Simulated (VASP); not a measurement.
Calculation: PBEsol GGA, VASP's PBE PAW potentials (set 64) (plane waves; VASP).

A VASP calculation is set up with these files.

### KPOINTS
```
Automatic mesh
0
Gamma
7 7 7
0 0 0
```

INCAR:
```
NELM = 100   ! most electronic steps
GGA = PS
ISIF = 2   ! forces and stress, cell fixed
SIGMA = 0.01
LREAL = .FALSE.   ! projection in real space or not
ENCUT = 520   ! plane-wave cut-off (eV)
LMAXMIX = 4   ! l cut-off of mixed one-centre charges
ISMEAR = 0   ! Gaussian
SYSTEM = Li4MoO5
DIPOL = 0.123 0.137 0.151
EDIFF = 1E-7   ! SCF stop (eV)
ALGO = Normal   ! blocked Davidson
LASPH = .TRUE.   ! aspherical one-centre terms
LCALCPOL = .TRUE.
LCHARG = .FALSE.
LWAVE = .FALSE.
PREC = Accurate
```

**POSCAR**
```
Li4MoO5
5.0303240
 -0.6428027438   0.6428027426   0.4166642182
  0.6428027438  -0.6428027426   0.4166642182
  0.6428027426   0.6428027438  -0.4166642182
Li Mo O
4 1 5
Cart
  0.1266045119   0.4019053443   0.4177751944
  0.2408973983   0.7694072556   0.0011109761
  0.5161982307   0.2408973994   0.0011109761
  0.4019053443  -0.1266045119   0.4177751944
 -0.0000000000  -0.0000000000   0.0348145941
  0.1143400251   0.3527131716  -0.0107646042
  0.9328923147   0.1143400263  -0.0107646043
  0.5284627175   0.2900895721   0.4058996139
 -0.2900895721   0.5284627175   0.4058996140
 -0.0000000000   0.0000000000   0.4051558934
```

POTCAR, in this order: Li_sv Mo_sv O (PBE.64 set). Program: vasp_std.

Output

### OUTCAR
```
 ion  position               nearest neighbor table
   1  0.814  0.600  0.411-   7 1.97   6 2.05   8 2.10  10 2.12   6 2.17   9 2.19   5 2.86   5 2.87
  LATTYP: Found a body centered tetragonal cell.
 ALAT       =     6.4670121327
 C/A-ratio  =     0.6481991912
 Subroutine PRICEL returns:
 Original cell was already a primitive cell.
 Subroutine GETGRP returns: Found  4 space group operations
The static configuration has the point symmetry     .
The dynamic configuration has the point symmetry     .
 Subroutine INISYM returns: Found  4 space group operations
 Subroutine IBZKPT returns following result:
 Found     52 irreducible k-points:

 Following reciprocal coordinates:
            Coordinates               Weight
  0.000000  0.000000  0.000000      1.000000
  0.142857  0.000000 -0.000000      8.000000
  0.285714  0.000000 -0.000000      8.000000
  0.428571  0.000000 -0.000000      8.000000
  0.142857  0.142857 -0.000000      8.000000
  0.285714  0.142857 -0.000000      8.000000
 -0.142857 -0.285714 -0.000000      8.000000
  0.428571  0.142857 -0.000000      8.000000
 -0.142857 -0.428571  0.000000      8.000000
 -0.428571  0.142857  0.000000      8.000000
 -0.142857  0.428571 -0.000000      8.000000
 -0.285714  0.142857 -0.000000      8.000000
 -0.142857  0.285714 -0.000000      8.000000
 -0.142857  0.142857  0.000000      4.000000
  0.285714  0.285714 -0.000000      8.000000
  0.428571  0.285714 -0.000000      8.000000
 -0.285714 -0.428571  0.000000      8.000000
 -0.428571  0.285714 -0.000000      8.000000
 -0.285714  0.428571 -0.000000      8.000000
 -0.285714  0.285714  0.000000      4.000000
  0.428571  0.428571  0.000000      8.000000
 -0.428571  0.428571 -0.000000      4.000000
  0.142857  0.142857  0.142857      8.000000
  0.285714  0.142857  0.142857      8.000000
 -0.142857 -0.285714 -0.142857      8.000000
 -0.142857  0.142857  0.142857      4.000000
  0.285714  0.285714  0.142857      8.000000
  0.428571  0.285714  0.142857      8.000000
 -0.285714  0.285714  0.142857      4.000000
 -0.285714  0.285714 -0.142857      4.000000
 -0.142857  0.285714  0.142857      8.000000
 -0.428571  0.428571  0.142857      4.000000
 -0.428571  0.428571 -0.142857      4.000000
 -0.285714  0.428571  0.142857      8.000000
 -0.428571  0.285714 -0.142857      8.000000
 -0.142857  0.428571  0.142857      8.000000
 -0.428571 -0.428571  0.142857      8.000000
 -0.285714 -0.428571  0.142857      8.000000
  0.428571  0.285714 -0.142857      8.000000
 -0.142857 -0.428571  0.142857      8.000000
 Subroutine IBZKPT_HF returns following result:
   k-points           NKPTS =     52   k-points in BZ     NKDIM =     52   number of bands    NBANDS=     34
   number of dos      NEDOS =    301   number of ions     NIONS =     10
   total plane-waves  NPLWV =  64000
   dimension x,y,z NGX =    40 NGY =   40 NGZ =   40
   dimension x,y,z NGXF=    80 NGYF=   80 NGZF=   80
   ions per type =               4   1   5
   PREC   = accura    normal or accurate (medium, high low for compatibility)
   ISTART =      0    job   : 0-new  1-cont  2-samecut
   ICHARG =      2    charge: 1-file 2-atom 10-const
   ISPIN  =      1    spin polarized calculation?
   LNONCOLLINEAR =      F non collinear calculations
   LSORBIT =      F    spin-orbit coupling
   INIWAV =      1    electr: 0-lowe 1-rand  2-diag
   ENCUT  =  520.0 eV  38.22 Ry    6.18 a.u.   9.35  9.35  9.35*2*pi/ulx,y,z
   NELM   =    100;   NELMIN=  2; NELMDL= -5     # of ELM steps
   EDIFF  = 0.1E-06   stopping-criterion for ELM
   LREAL  =      F    real-space projection
   NLSPLINE    = F    spline interpolate recip. space projectors
...
```

File OSZICAR:
```
       N       E                     dE             d eps       ncg     rms          rms(c)
DAV:   1     0.512684181003E+03    0.51268E+03   -0.30110E+04  3536   0.179E+03
DAV:   2    -0.389691150426E+02   -0.55165E+03   -0.53791E+03  4208   0.484E+02
DAV:   3    -0.783193039043E+02   -0.39350E+02   -0.39239E+02  4970   0.117E+02
DAV:   4    -0.812363081959E+02   -0.29170E+01   -0.29087E+01  5688   0.266E+01
DAV:   5    -0.813936183247E+02   -0.15731E+00   -0.15729E+00  4864   0.439E+00    0.614E+01
DAV:   6    -0.681188464558E+02    0.13275E+02   -0.76203E+01  4048   0.531E+01    0.109E+01
DAV:   7    -0.675825331623E+02    0.53631E+00   -0.14023E+01  4070   0.238E+01    0.141E+01
DAV:   8    -0.671822561887E+02    0.40028E+00   -0.16016E+00  4152   0.903E+00    0.185E+00
DAV:   9    -0.671796009358E+02    0.26553E-02   -0.13813E-01  5294   0.204E+00    0.110E+00
DAV:  10    -0.671754002708E+02    0.42007E-02   -0.19223E-02  4112   0.115E+00    0.218E-01
DAV:  11    -0.671756322557E+02   -0.23198E-03   -0.31281E-03  4874   0.308E-01    0.927E-02
DAV:  12    -0.671755933207E+02    0.38935E-04   -0.32565E-04  4168   0.110E-01    0.384E-02
DAV:  13    -0.671755816487E+02    0.11672E-04   -0.80667E-05  4134   0.724E-02    0.173E-02
DAV:  14    -0.671755818496E+02   -0.20095E-06   -0.14374E-05  5026   0.235E-02    0.451E-03
DAV:  15    -0.671755819589E+02   -0.10927E-06   -0.12938E-06  4092   0.739E-03    0.175E-03
DAV:  16    -0.671755820755E+02   -0.11664E-06   -0.22746E-07  2574   0.358E-03    0.543E-04
DAV:  17    -0.671755820500E+02    0.25529E-07   -0.51050E-08  2044   0.152E-03
   1 F= -.67175582E+02 E0= -.67175582E+02  d E =-.343546-116
```

### OUTCAR
```
------------------------ aborting loop because EDIFF is reached ----------------------------------------
  FORCE on cell =-STRESS in cart. coord.  units (eV):
  Direction    XX          YY          ZZ          XY          YZ          ZX
  --------------------------------------------------------------------------------------
  Total        0.3753897      0.3753897     -1.6669360     -0.0000000     -0.0000000     -0.0000000
  in kB        6.8612528      6.8612528    -30.4677230     -0.0000008     -0.0000000     -0.0000000
  external PRESSURE =      -5.5817391 kB  Pullay stress =       0.0000000 kB
  volume of cell :       87.66
      direct lattice vectors                 reciprocal lattice vectors
    -3.233506069  3.233506064  2.095956017    -0.000000000  0.154630914  0.238554624
     3.233506069 -3.233506064  2.095956017     0.154630914  0.000000000  0.238554624
     3.233506064  3.233506069 -2.095956017     0.154630914  0.154630915  0.000000000
 POSITION                                       TOTAL-FORCE (eV/Angst)
 -----------------------------------------------------------------------------------
      0.63686      2.02171      2.10154        -0.009662     -0.054227     -0.013463
      1.21179      3.87037      0.00559         0.054227     -0.009662     -0.013463
      2.59664      1.21179      0.00559         0.009662      0.054227     -0.013463
      2.02171     -0.63686      2.10154        -0.054227      0.009662     -0.013463
      0.00000      0.00000      0.17513        -0.000000     -0.000000      0.915668
      0.57517      1.77426     -0.05415         0.030040      0.119520     -0.076170
      4.69275      0.57517     -0.05415        -0.119520      0.030040     -0.076170
      2.65834      1.45924      2.04181        -0.030040     -0.119520     -0.076170
     -1.45924      2.65834      2.04181         0.119520     -0.030040     -0.076170
      0.00000      0.00000      2.03807         0.000000      0.000000     -0.557135
 -----------------------------------------------------------------------------------
    total drift:                               -0.000002     -0.000002      0.000231
  FREE ENERGIE OF THE ION-ELECTRON SYSTEM (eV)
  ---------------------------------------------------
  free  energy   TOTEN  =       -67.1755820500 eV

  energy  without entropy=      -67.1755820500  energy(sigma->0) =      -67.17558205

            Ionic dipole moment: p[ion]=(    -0.77604     4.29410    -5.63391 ) |e| Angst

 Total electronic dipole moment: p[elc]=(    -0.00000    -0.00000     1.14741 ) |e| Angst
```
(Selected blocks of OUTCAR.)

The structure comes from a computed database's Li4MoO5 entry (I4); how it stands against other phases isn't given here. It was relaxed first, and its atoms were then moved 15% of the way towards a centrosymmetric arrangement, as one point on a polarisation path. The forces are therefore not those of a relaxed structure.
